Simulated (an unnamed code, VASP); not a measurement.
# W (W(100) film of 2 layers): VASP beside the unnamed code, part 2 of 2

Aim: how closely do two programs agree when they are given the same cell, functional and k mesh? The cell is taken from a series of runs on this material, whose earlier steps may have relaxed, scaled, displaced or heated it; both programs get it as it stands.

VASP 6.6.1 and the unnamed code.

So far: The structure; the unnamed code: zone-centre phonons, PBE.

## (3) VASP: zone-centre phonons, PBE

Level of this step: PBE; plane waves and PAW (W) (VASP).

The same cell, functional, mesh and smearing now go to VASP, with its own data sets.

Lines of VASP's logs that name or quote its potential files are left out.

INCAR

```
SYSTEM = W
PREC = Accurate
ENCUT = 600
EDIFF = 1E-08
NELM = 120
ISMEAR = 1
SIGMA = 0.2
LREAL = .FALSE.
ALGO = Normal
GGA = PE
NBANDS = 12
LASPH = .TRUE.
LORBIT = 11
LWAVE = .FALSE.
LCHARG = .FALSE.
ISIF = 2
IBRION = 8
GGA_COMPAT = .FALSE.
NELMDL = -8
KPAR = 2
```

POSCAR

```
W
1.0
    3.1823199334      0.0000000000      0.0000000000
    0.0000000000      3.1823199334      0.0000000000
    0.0000000000      0.0000000000     26.9599998888
W
2
Direct
    0.0000000000      1.0000000000      0.2120005503
    0.5000000000      0.5000000000      0.2546166623
```

KPOINTS

```
Automatic mesh
0
Gamma
6 6 1
0 0 0
```

Potentials, in the order of the species: W (PBE family, release 64).

On the command line:

```sh
$ mpirun -np 2 vasp_std
```

Numbers of over 12 decimals in the logs are rounded to 6 here.

The program printed:

```text
[banner, memory and clock lines left out]
running    2 mpi-ranks, on    1 nodes
 distrk:  each k-point on    1 cores,    2 groups
 distr:  one band on    1 cores,    1 groups

 POSCAR found type information on POSCAR W
 POSCAR found :  1 types and       2 ions
 LDA part: xc-table for (Slater+PW92), standard interpolation
 POSCAR, INCAR and KPOINTS ok, starting setup
 FFT: planning ... GRIDC
 FFT: planning ... GRID_SOFT
 FFT: planning ... GRID
 WAVECAR not read
 entering main loop
       N       E                     dE             d eps       ncg     rms          rms(c)
DAV:   1     0.651010057091E+02    0.65101E+02   -0.34696E+03   240   0.730E+02
DAV:   2    -0.135583788295E+02   -0.78659E+02   -0.72383E+02   448   0.108E+02
DAV:   3    -0.234174894916E+02   -0.98591E+01   -0.96159E+01   304   0.524E+01
DAV:   4    -0.237231406136E+02   -0.30565E+00   -0.30020E+00   352   0.105E+01
DAV:   5    -0.237272555208E+02   -0.41149E-02   -0.40813E-02   344   0.952E-01
DAV:   6    -0.237273108520E+02   -0.55331E-04   -0.55300E-04   336   0.102E-01
DAV:   7    -0.237273117780E+02   -0.92605E-06   -0.92647E-06   336   0.127E-02
DAV:   8    -0.237273117931E+02   -0.15081E-07   -0.14888E-07   336   0.124E-03    0.225E+01
DAV:   9    -0.222421929529E+02    0.14851E+01   -0.17513E+00   280   0.661E+00    0.117E+01
DAV:  10    -0.218408468284E+02    0.40135E+00   -0.16372E+00   304   0.685E+00    0.704E-01
DAV:  11    -0.218334975098E+02    0.73493E-02   -0.10706E-01   272   0.174E+00    0.250E-01
DAV:  12    -0.218309862305E+02    0.25113E-02   -0.88128E-03   340   0.437E-01    0.980E-02
DAV:  13    -0.218307701860E+02    0.21604E-03   -0.59695E-04   312   0.134E-01    0.415E-02
DAV:  14    -0.218308400214E+02   -0.69835E-04   -0.54081E-04   344   0.107E-01    0.335E-02
[...]
DAV:  19    -0.218316861401E+02   -0.44471E-04   -0.20693E-06   372   0.400E-03    0.275E-03
DAV:  20    -0.218317119979E+02   -0.25858E-04   -0.18406E-06   296   0.345E-03    0.654E-04
DAV:  21    -0.218317275496E+02   -0.15552E-04   -0.13759E-06   300   0.163E-03    0.348E-04
DAV:  22    -0.218317294941E+02   -0.19445E-05   -0.69887E-08   328   0.504E-04    0.169E-04
DAV:  23    -0.218317320231E+02   -0.25291E-05   -0.14882E-07   284   0.571E-04    0.514E-05
DAV:  24    -0.218317322261E+02   -0.20298E-06   -0.13055E-08   292   0.210E-04    0.552E-05
DAV:  25    -0.218317322969E+02   -0.70775E-07   -0.16410E-09   220   0.875E-05    0.650E-06
DAV:  26    -0.218317323041E+02   -0.71889E-08   -0.19549E-10   192   0.327E-05
   1 F= -.21831732E+02 E0= -.21833880E+02  d E =0.644167E-02
 Linear response reoptimize wavefunctions to high precision
DAV:   1    -0.218317323042E+02   -0.13870E-09   -0.22581E-10   236   0.276E-05
DAV:   2    -0.218317323042E+02   -0.40927E-11    0.72300E-11   200   0.629E-06
 Linear response DOF=           2
 Linear response progress:
  Degree of freedom:   1/  2
       N       E                     dE             d eps       ncg     rms          rms(c)
RMM:   1    -0.117733895843E+00   -0.11773E+00   -0.84155E-02   689   0.186E+00
RMM:   2    -0.120585634030E+00   -0.28517E-02   -0.16439E-03   607   0.326E-01    0.207E-01
RMM:   3    -0.120160614054E+00    0.42502E-03   -0.34663E-04   622   0.106E-01    0.123E-01
RMM:   4    -0.120780816001E+00   -0.62020E-03   -0.10030E-03   658   0.164E-01    0.177E-01
RMM:   5    -0.120339001500E+00    0.44181E-03   -0.75710E-04   627   0.119E-01    0.157E-02
RMM:   6    -0.120318032419E+00    0.20969E-04   -0.75372E-06   647   0.215E-02    0.329E-03
RMM:   7    -0.120315808249E+00    0.22242E-05   -0.47400E-07   692   0.387E-03    0.103E-03
RMM:   8    -0.120315750181E+00    0.58068E-07    0.15062E-07   669   0.142E-03    0.345E-04
RMM:   9    -0.120315338954E+00    0.41123E-06   -0.18926E-08   707   0.445E-04    0.130E-04
RMM:  10    -0.120314517761E+00    0.82119E-06    0.49419E-07   687   0.204E-04    0.249E-05
RMM:  11    -0.120314456673E+00    0.61088E-07    0.70947E-08   735   0.808E-05    0.107E-05
RMM:  12    -0.120314477722E+00   -0.21048E-07    0.52716E-09   740   0.499E-05    0.348E-06
RMM:  13    -0.120314477729E+00   -0.70417E-11   -0.51047E-08   757   0.395E-05    0.148E-06
 first order change of Fermi-energy  -0.13188E-02
 force on displaced ion       1 direction 1 :   0.099   0.000  -0.003
 Linear response progress:
  Degree of freedom:   2/  2
       N       E                     dE             d eps       ncg     rms          rms(c)
RMM:   1    -0.148043848632E+00   -0.14804E+00   -0.77028E-02   403   0.189E+00
RMM:   2    -0.147849718777E+00    0.19413E-03   -0.16586E-03   366   0.287E-01    0.334E-01
RMM:   3    -0.151273075863E+00   -0.34234E-02   -0.98970E-03   406   0.432E-01    0.518E-01
RMM:   4    -0.146247650700E+00    0.50254E-02   -0.64467E-03   386   0.362E-01    0.187E-01
RMM:   5    -0.146197351272E+00    0.50299E-04   -0.61196E-04   365   0.164E-01    0.388E-02
RMM:   6    -0.146205710944E+00   -0.83597E-05   -0.44636E-05   385   0.380E-02    0.149E-02
RMM:   7    -0.146194332266E+00    0.11379E-04   -0.72860E-06   398   0.140E-02    0.232E-03
RMM:   8    -0.146190231528E+00    0.41007E-05   -0.37682E-07   414   0.273E-03    0.144E-03
RMM:   9    -0.146194757103E+00   -0.45256E-05   -0.25577E-07   392   0.203E-03    0.701E-04
RMM:  10    -0.146195760681E+00   -0.10036E-05   -0.76190E-08   414   0.816E-04    0.352E-04
RMM:  11    -0.146198671583E+00   -0.29109E-05   -0.34168E-07   438   0.111E-03    0.142E-04
RMM:  12    -0.146199054058E+00   -0.38248E-06   -0.99570E-08   450   0.458E-04    0.864E-05
RMM:  13    -0.146198875344E+00    0.17871E-06   -0.14654E-07   453   0.326E-04    0.611E-05
RMM:  14    -0.146198548744E+00    0.32660E-06    0.56241E-08   467   0.254E-04    0.284E-05
RMM:  15    -0.146198501528E+00    0.47216E-07   -0.79960E-08   451   0.157E-04    0.203E-05
RMM:  16    -0.146198486446E+00    0.15082E-07   -0.11165E-08   462   0.129E-04    0.927E-06
RMM:  17    -0.146198493515E+00   -0.70689E-08   -0.34877E-08   453   0.796E-05    0.420E-06
 first order change of Fermi-energy  -0.30813E+01
 force on displaced ion       1 direction 3 :   0.000  -0.000 -20.191
 Linear response finished
```

OUTCAR, selected parts (step 3):

```text
ion  position               nearest neighbor table
   1  0.000  0.000  0.212-   2 2.53   2 2.53   2 2.53   2 2.53
   2  0.500  0.500  0.255-   1 2.53   1 2.53   1 2.53   1 2.53

  LATTYP: Found a simple tetragonal cell.
 ALAT       =     3.1823199334
 C/A-ratio  =     8.4718068746

 Subroutine GETGRP returns: Found 16 space group operations
 (whereof  8 operations were pure point group operations)

The static configuration has the point symmetry C_4v.
 The point group associated with its full space group is D_4h.

 Found     10 irreducible k-points:

   k-points           NKPTS =     10   k-points in BZ     NKDIM =     10   number of bands    NBANDS=     12

   dimension x,y,z NGX =    28 NGY =   28 NGZ =  216
   dimension x,y,z NGXF=    56 NGYF=   56 NGZF=  432

   ENCUT  =  600.0 eV  44.10 Ry    6.64 a.u.   6.36  6.36 53.85*2*pi/ulx,y,z

   NELECT =      12.0000    total number of electrons

 k-points in reciprocal lattice and weights: Automatic mesh
   0.00000000  0.00000000  0.00000000       0.028
   0.16666667  0.00000000  0.00000000       0.111
   0.33333333  0.00000000  0.00000000       0.111
   0.50000000  0.00000000  0.00000000       0.056
   0.16666667  0.16666667  0.00000000       0.111
   0.33333333  0.16666667  0.00000000       0.222
   0.50000000  0.16666667  0.00000000       0.111
   0.33333333  0.33333333  0.00000000       0.111
   0.50000000  0.33333333  0.00000000       0.111
   0.50000000  0.50000000  0.00000000       0.028

 average (electrostatic) potential at core
       1 -48.0971       2 -48.0971

  Total       -1.2213908     -1.2213908      0.2273502      0.0000000      0.0000000      0.0000000
  in kB       -7.1673345     -7.1673345      1.3341304      0.0000000      0.0000000      0.0000000
  external PRESSURE =      -4.3335129 kB  Pullay stress =       0.0000000 kB

  energy-cutoff  :      600.00
  volume of cell :      273.03
      direct lattice vectors                 reciprocal lattice vectors
     3.182319933  0.000000000  0.000000000     0.314236161  0.000000000  0.000000000
     0.000000000  3.182319933  0.000000000     0.000000000  0.314236161  0.000000000
     0.000000000  0.000000000 26.959999889     0.000000000  0.000000000  0.037091988

 POSITION                                       TOTAL-FORCE (eV/Angst)
 -----------------------------------------------------------------------------------
      0.00000      0.00000      5.71553         0.000000      0.000000     -0.201968
      1.59116      1.59116      6.86447         0.000000     -0.000000      0.201968
 -----------------------------------------------------------------------------------
    total drift:                               -0.000000     -0.000000     -0.000001

 Eigenvectors and eigenvalues of the dynamical matrix
 ----------------------------------------------------

   1 f  =    7.326710 THz    46.035079 2PiTHz  244.392753 cm-1    30.300826 meV
             X         Y         Z           dx          dy          dz
      0.000000  0.000000  5.715535     0.000000    0.000000    0.707107
      1.591160  1.591160  6.864465     0.000000   -0.000000   -0.707107

   2 f  =    0.000000 THz     0.000000 2PiTHz    0.000001 cm-1     0.000000 meV
             X         Y         Z           dx          dy          dz
      0.000000  0.000000  5.715535     0.000000   -0.418845    0.569709
      1.591160  1.591160  6.864465     0.000000   -0.418845    0.569709

   3 f  =    0.000000 THz     0.000000 2PiTHz    0.000000 cm-1     0.000000 meV
             X         Y         Z           dx          dy          dz
      0.000000  0.000000  5.715535    -0.707107    0.000000    0.000000
      1.591160  1.591160  6.864465    -0.707107    0.000000    0.000000

   4 f/i=    0.000000 THz     0.000000 2PiTHz    0.000001 cm-1     0.000000 meV
             X         Y         Z           dx          dy          dz
      0.000000  0.000000  5.715535     0.000000   -0.569709   -0.418845
      1.591160  1.591160  6.864465     0.000000   -0.569709   -0.418845

   5 f/i=    0.513706 THz     3.227711 2PiTHz   17.135395 cm-1     2.124517 meV
             X         Y         Z           dx          dy          dz
      0.000000  0.000000  5.715535     0.707107    0.000000    0.000000
      1.591160  1.591160  6.864465    -0.707107    0.000000    0.000000

   6 f/i=    0.513706 THz     3.227711 2PiTHz   17.135395 cm-1     2.124517 meV
             X         Y         Z           dx          dy          dz
      0.000000  0.000000  5.715535     0.000000   -0.707107    0.000000
      1.591160  1.591160  6.864465     0.000000    0.707107    0.000000

 ELASTIC MODULI CONTR FROM IONIC RELAXATION (kBar)
 Direction    XX          YY          ZZ          XY          YZ          ZX
 --------------------------------------------------------------------------------
 XX         -86.6911    -86.6911   -115.4365      0.0000      0.0000      0.0000
 YY         -86.6911    -86.6911   -115.4365      0.0000      0.0000      0.0000
 ZZ        -115.4365   -115.4365   -153.7136      0.0000      0.0000      0.0000
 XY           0.0000      0.0000      0.0000      0.0000      0.0000      0.0000
 YZ           0.0000      0.0000      0.0000      0.0000      0.0000      0.0000
 ZX           0.0000      0.0000      0.0000      0.0000      0.0000      0.0000
 --------------------------------------------------------------------------------
```

## (4) Side by side

Known differences besides the potentials themselves: the unnamed code cuts the interaction across the vacuum, VASP repeats the sheet without a dipole correction; VASP's run holds the zone centre alone; the data sets hold 28 valence electrons in the unnamed code (on its default PAW (the set named soft_2) files) and 12 in VASP; the cutoff is 420 eV in the unnamed code and 600 eV in VASP. Total energies have different zeros and are not compared.

Compared:

| quantity | unnamed code | VASP | difference |
| --- | --- | --- | --- |
| optical mode 1 to 2 (imaginary, printed as negative) (cm⁻¹) | 71.8 | -17.1 | +88.9 |
| optical mode 3 (cm⁻¹) | 246.5 | 244.4 | +0.87 % |

Modes are paired by rising frequency, not by their patterns, so a pair may set unlike modes beside each other; they are those without the splitting of longitudinal modes. Where the cell holds vacuum, a pressure given here is an average over it and none of the material.

## (5) Other set-ups

Further runs change the set-up of one program: the unnamed code's method, potentials or start, or VASP's data sets, cutoff or form of LDA. The table gives that difference for each run.

| run | optical mode 3 (%) |
| --- | --- |
| as above | 0.87 |
| VASP with the data sets W_sv and a cutoff of 500 eV | -0.56 |

## (6) Summary of results

```yaml
r_m_s_difference_of_the_optical_zone_centre_modes_each_program_s_sorted_by_frequency_zone_centre_phonons_pbe: 73 cm⁻¹
difference_in_optical_mode_3_zone_centre_phonons_pbe: +0.9 %
```

What this shows: The r.m.s. difference of the optical zone-centre modes, each program's sorted by frequency is 73 cm⁻¹ (zone-centre phonons, PBE). The data sets hold unlike numbers of valence electrons (28 in the unnamed code and 12 in VASP), so part of the differences may come from the potentials. Among the rows given in per cent, the largest difference of the zone-centre phonons, PBE pair is in optical mode 3, +0.9 %. Zone-centre phonons, PBE, VASP with the data sets W_sv and a cutoff of 500 eV: the difference in optical mode 3 goes from 0.87 to -0.56 %. Such differences can come from data sets, numerical settings and the points named under the comparisons, not from the functional's error against experiment.

[Lines on the potential files, build, host, timing and source positions are cut from VASP's logs without a mark.]

[Logs are printed without paths, hosts, clocks, repeated set-up lines and the standing remarks that a program may print on its own settings, such as how far it seeks lower states.]

[Hosts, paths, dates, database ids (printed as entryN), source tags and the programs' standing remarks are cut or masked in the printed files.]

[VASP runs that did not converge can be left out without a line of their own.]
